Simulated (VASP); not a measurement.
Consider the following.

```
Ba
1.0
   -2.10110     2.10110     2.10110
    2.10110    -2.10110     2.10110
    2.10110     2.10110    -2.10110
Ba
1
Direct
  0.00000   0.00000   0.00000
```

Calculation: PBE GGA, VASP's PBE PAW potentials (set 64) (plane waves; VASP 6.6.1). Numerical set-up: 500 eV cut-off, 12×12×12 Γ-centred mesh, first-order Methfessel-Paxton smearing of 0.10 eV, potentials Ba_sv.

Energy and stress use the plane-wave basis of the starting cell.

Question: The ions, cell shape and volume at an external pressure of 20.0 GPa are relaxed. What does this cell relax into?

Answer: 
```
Ba
1.0
   -1.95806     1.95806     1.95806
    1.95806    -1.95806     1.95806
    1.95806     1.95806    -1.95806
Ba
1
Direct
  0.00000   0.00000   0.00000
```
Space group Im-3m (229), at a tolerance of 0.03 Å.

Question: How do energy and volume change from the first to the last step?

Answer: The energy (σ→0) changes by +632.8 meV/atom and the volume by -19.1 %, in 3 ionic steps.

The compound is Ba in the bcc structure. This run relaxes it under an external pressure of 20 GPa. Symmetry was kept, so distortions that lower it aren't found. Real barium has left bcc for other phases at this pressure, so the relaxed cell is a hypothetical compressed bcc phase, not the stable one.
